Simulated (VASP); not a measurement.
# SiTe2 (fluorite type) (Fm-3m) in VASP: notebook

SiTe2 (fluorite type) is run at these levels: PBE; tasks: electric field gradients, single point.

Everything below comes from runs of VASP 6.6.1. Logs are shortened: lines on timing, memory, paths and dates and some standing lists are left out, and cuts for length are marked.

### 1 The cell of the first run

Symmetry: Fm-3m, No. 225, cubic system. The conventional cell has a = 6.947 Å, b = 6.947 Å, c = 6.947 Å, α = 90.00°, β = 90.00°, γ = 90.00°. Si (site symmetry m-3m) has 8 Te at 3.01 Å within 4.0 Å. Within 4.0 Å of Te (site symmetry -43m) lie 4 Si at 3.01 Å and 6 Te at 3.47 Å.

### 2 Electric field gradients, PBE

Input file INCAR:

```
SYSTEM = SiTe2
PREC = Accurate
ENCUT = 400
EDIFF = 1E-8
ISMEAR = -1
SIGMA = 0.05
LREAL = .FALSE.
LASPH = .TRUE.
NELM = 120
ALGO = Normal
ISIF = 2
LWAVE = .FALSE.
LCHARG = .FALSE.
GGA = PE
LEFG = .TRUE.
NBANDS = 15
GGA_COMPAT = .FALSE.
```

Input file KPOINTS:

```
regular mesh
0
G
  10 10 10
  0 0 0
```

Input file POSCAR:

```
SiTe2
1.0
    0.0000000000      3.4735326930      3.4735326930
    3.4735326930      0.0000000000      3.4735326930
    3.4735326930      3.4735326930      0.0000000000
Si Te
1 2
Direct
    0.0000000000      0.0000000000      0.0000000000
    0.2500000000      0.2500000000      0.2500000000
    0.7500000000      0.7500000000      0.7500000000
```

Potentials or basis: VASP PAW PBE potentials, release 64 (Si, Te).

Run with:

```
cat potpaw_PBE.64/Si/POTCAR potpaw_PBE.64/Te/POTCAR > POTCAR
mpirun -np 1 vasp_std > vasp.out
```

OUTCAR:

```text
SYSTEM = SiTe2
   PREC = Accurate
   ENCUT = 400
   EDIFF = 1E-8
   ISMEAR = -1
   LREAL = .FALSE.
   LASPH = .TRUE.
   NELM = 120
   ISIF = 2
   GGA = PE

 ion  position               nearest neighbor table
   1  0.000  0.000  0.000-   2 3.01   3 3.01   3 3.01   3 3.01   3 3.01   2 3.01   2 3.01   2 3.01

   2  0.250  0.250  0.250-   1 3.01   1 3.01   1 3.01   1 3.01   3 3.47   3 3.47   3 3.47   3 3.47
                             3 3.47   3 3.47
   3  0.750  0.750  0.750-   1 3.01   1 3.01   1 3.01   1 3.01   2 3.47   2 3.47   2 3.47   2 3.47
                             2 3.47   2 3.47

  LATTYP: Found a face centered cubic cell.
 ALAT       =     6.9470653860

  Lattice vectors:

 A1 = (   0.0000000000,   3.4735326930,   3.4735326930)
 A2 = (   3.4735326930,   0.0000000000,   3.4735326930)
 A3 = (   3.4735326930,   3.4735326930,   0.0000000000)

Analysis of symmetry for initial positions (statically):
=====================================================================
 Subroutine PRICEL returns:
 Original cell was already a primitive cell.

 Routine SETGRP: Setting up the symmetry group for a
 face centered cubic supercell.

 Subroutine GETGRP returns: Found 48 space group operations
 (whereof 48 operations were pure point group operations)
 out of a pool of 48 trial point group operations.

The static configuration has the point symmetry O_h .

Analysis of symmetry for dynamics (positions and initial velocities):
=====================================================================
 Subroutine PRICEL returns:
 Original cell was already a primitive cell.

 Routine SETGRP: Setting up the symmetry group for a
 face centered cubic supercell.

 Subroutine GETGRP returns: Found 48 space group operations
 (whereof 48 operations were pure point group operations)
 out of a pool of 48 trial point group operations.

The dynamic configuration has the point symmetry O_h .

 Subroutine INISYM returns: Found 48 space group operations
 (whereof 48 operations are pure point group operations),
 and found     1 'primitive' translations

----------------------------------------------------------------------------------------

                                     Primitive cell
[... 148 lines left out ...]
  band No.  band energies     occupation
      1      -6.8676      2.00000
      2      -2.8313      2.00000
      3       2.0558      2.00000
      4       3.2106      2.00000
      5       3.2106      2.00000
      6       3.2106      2.00000
      7       4.6211      2.00000
      8       4.6211      2.00000
      9       4.6211      2.00000
     10       8.0059      0.00000
     11       8.0059      0.00000
     12       8.0059      0.00000
     13      10.7444      0.00000
     14      10.7444      0.00000
[... 401 lines left out ...]
      2      -3.9136      2.00000
      3      -1.0977      2.00000
      4       1.6705      2.00000
      5       1.7038      2.00000
      6       4.5693      2.00000
      7       6.1800      1.99276
      8       6.4724      0.88638
      9       6.8030      0.00213
     10       8.3307      0.00000
     11       9.9102      0.00000
     12       9.9667      0.00000
     13      12.2893      0.00000
     14      12.6653      0.00000
     15      14.0700      0.00000

 [... further k-points ...]

------------------------ aborting loop because EDIFF is reached ----------------------------------------

  FORCE on cell =-STRESS in cart. coord.  units (eV):
  Direction    XX          YY          ZZ          XY          YZ          ZX
  --------------------------------------------------------------------------------------
  -------------------------------------------------------------------------------------
  Total       -0.0105871     -0.0105871     -0.0105871      0.0000000      0.0000000      0.0000000
  in kB       -0.2023678     -0.2023678     -0.2023678      0.0000000      0.0000000      0.0000000
  external PRESSURE =      -0.2023678 kB  Pullay stress =       0.0000000 kB

 VOLUME and BASIS-vectors are now :
 -----------------------------------------------------------------------------
  energy-cutoff  :      400.00
  volume of cell :       83.82
      direct lattice vectors                 reciprocal lattice vectors
     0.000000000  3.473532693  3.473532693    -0.143945673  0.143945673  0.143945673
     3.473532693  0.000000000  3.473532693     0.143945673 -0.143945673  0.143945673
     3.473532693  3.473532693  0.000000000     0.143945673  0.143945673 -0.143945673

 POSITION                                       TOTAL-FORCE (eV/Angst)
 -----------------------------------------------------------------------------------
      0.00000      0.00000      0.00000         0.000000      0.000000      0.000000
      1.73677      1.73677      1.73677         0.000000     -0.000000      0.000000
      5.21030      5.21030      5.21030        -0.000000     -0.000000     -0.000000
 -----------------------------------------------------------------------------------
    total drift:                               -0.000000     -0.000000      0.000000

  FREE ENERGIE OF THE ION-ELECTRON SYSTEM (eV)
  ---------------------------------------------------
  free  energy   TOTEN  =       -10.4085613876 eV

  energy  without entropy=      -10.3926982667  energy(sigma->0) =      -10.40062983

 Electric field gradients (V/A^2)
---------------------------------------------------------------------
 ion       V_xx      V_yy      V_zz      V_xy      V_xz      V_yz
---------------------------------------------------------------------
   1      -0.000     0.000    -0.000    -0.000    -0.000    -0.000
   2       0.000     0.000    -0.000     0.000     0.000     0.000
   3       0.000     0.000     0.000     0.000     0.000     0.000
---------------------------------------------------------------------

 Electric field gradients after diagonalization (V/A^2)
 (convention: |V_zz| > |V_xx| > |V_yy|)
----------------------------------------------------------------------
 ion       V_xx      V_yy      V_zz     asymmetry (V_yy - V_xx)/ V_zz
----------------------------------------------------------------------
   1       0.000     0.000    -0.000       0.000
   2      -0.000    -0.000     0.001       0.000
   3      -0.000    -0.000     0.001       0.000
----------------------------------------------------------------------

           NMR quadrupolar parameters

 Cq : quadrupolar parameter    Cq=e*Q*V_zz/h
 eta: asymmetry parameters     (V_yy - V_xx)/ V_zz
 Q  : nuclear electric quadrupole moment in mb (millibarn)
----------------------------------------------------------------------
 ion       Cq(MHz)       eta       Q (mb)
----------------------------------------------------------------------
   1      -0.000       0.000       1.000
   2       0.000       0.000       1.000
   3       0.000       0.000       1.000
----------------------------------------------------------------------
```

OSZICAR:

```text
N       E                     dE             d eps       ncg     rms          rms(c)
DAV:   1     0.436727579529E+02    0.43673E+02   -0.49158E+03  1410   0.678E+02
DAV:   2    -0.769897387033E+01   -0.51372E+02   -0.47318E+02  1903   0.115E+02
DAV:   3    -0.103906577378E+02   -0.26917E+01   -0.26599E+01  1753   0.278E+01
DAV:   4    -0.104382366094E+02   -0.47579E-01   -0.47571E-01  2010   0.433E+00
DAV:   5    -0.104388847312E+02   -0.64812E-03   -0.64812E-03  1767   0.427E-01    0.905E+00
DAV:   6    -0.104137841405E+02    0.25101E-01   -0.21487E-02  1760   0.875E-01    0.549E+00
DAV:   7    -0.104089313479E+02    0.48528E-02   -0.18660E-02  1725   0.768E-01    0.551E-01
DAV:   8    -0.104084935429E+02    0.43780E-03   -0.19505E-03  1648   0.284E-01    0.218E-01
DAV:   9    -0.104085577496E+02   -0.64207E-04   -0.32258E-04  1648   0.942E-02    0.127E-01
DAV:  10    -0.104085549378E+02    0.28118E-05   -0.99766E-06  1872   0.197E-02    0.298E-02
DAV:  11    -0.104085605614E+02   -0.56236E-05   -0.85385E-06  1529   0.148E-02    0.717E-03
DAV:  12    -0.104085610546E+02   -0.49324E-06   -0.15633E-07  1802   0.220E-03    0.246E-03
DAV:  13    -0.104085613819E+02   -0.32725E-06   -0.32735E-07  1529   0.277E-03    0.479E-03
DAV:  14    -0.104085613876E+02   -0.57066E-08   -0.92920E-09  1367   0.608E-04
   1 F= -.10408561E+02 E0= -.10400630E+02  d E =-.158631E-01
```

Run time: 30 s. Hardware: 1 thread of Intel Xeon 8481C, shared host; peak memory 0.19 GiB.

Results:

```
Free energy                             : -10.4086 eV
Pressure                                : 0.0 GPa
Band gap on the k mesh                  : zero (bands 8 and 9 overlap by 2.83 eV)
Largest electric field gradient by atom : under 0.05 V/Å² on every atom
```

Levels at points of the mesh, in eV from the Fermi level:
```csv
k point,band 5,band 6,band 7,band 8,band 9,band 10,band 11,band 12
"(0.00, 0.00, 0.00)",-3.25,-3.25,-1.84,-1.84,-1.84,1.54,1.54,1.54
"(0.50, 0.00, 0.00)",-3.53,-2.63,-2.34,-2.34,0.94,2.98,2.98,3.83
"(0.50, 0.50, 0.00)",-5.08,-2.27,0.74,0.74,1.89,1.92,3.67,3.67
```

Caveat: spin-orbit coupling is left out, which moves the levels of the heavy elements.

### 3 Single point, PBE

POSCAR is that of step 2.

Input file INCAR.step1:

```
  PREC = Accurate
  ENCUT = 400
  EDIFF = 1E-6
  ISMEAR = -1
  SIGMA = 0.05
  LREAL = False
  LASPH = True
  NELM = 120
  ALGO = Normal
  ISIF = 2
  LWAVE = False
  LCHARG = True
  GGA = PE
  NBANDS = 15
  GGA_COMPAT = False
  NEDOS = 2001
  LORBIT = 11
```

Input file KPOINTS.step1:

```
Automatic mesh
0
Gamma
  10 10 10
```

Input file INCAR.step2:

```
  PREC = Accurate
  ENCUT = 400
  EDIFF = 1E-6
  ISMEAR = -5
  SIGMA = 0.05
  LREAL = False
  LASPH = True
  NELM = 120
  ALGO = Normal
  ISIF = 2
  LWAVE = False
  LCHARG = False
  GGA = PE
  LORBIT = 11
  NEDOS = 1001
  ICHARG = 11
  GGA_COMPAT = False
```

Input file KPOINTS.step2:

```
Automatic mesh
0
Gamma
  15 15 15
```

Potentials or basis: VASP PAW PBE potentials, release 64 (Si, Te).

Run with:

```
cat potpaw_PBE.64/Si/POTCAR potpaw_PBE.64/Te/POTCAR > POTCAR
cp INCAR.step1 INCAR
cp KPOINTS.step1 KPOINTS
mpirun -np 1 vasp_std > vasp.out
cp INCAR.step2 INCAR
cp KPOINTS.step2 KPOINTS
mpirun -np 1 vasp_std > vasp.out
```

It took 42 s on 1 thread of Intel Xeon 8481C, shared host; peak memory 0.22 GiB.

The run converged. Its results:

```yaml
Valence_electrons_inside_the_program's_atomic_spheres: Si 1.50; Te 3.28
```

Levels at points of the mesh, in eV from the Fermi level:
```tsv
k point	band 4	band 5	band 6	band 7	band 8	band 9	band 10	band 11	band 12
(0.00, 0.00, 0.00)	-3.28	-3.28	-3.28	-1.87	-1.87	-1.87	1.52	1.52	1.52
```

Caveat: spin-orbit coupling is left out, which moves the levels of the heavy elements.
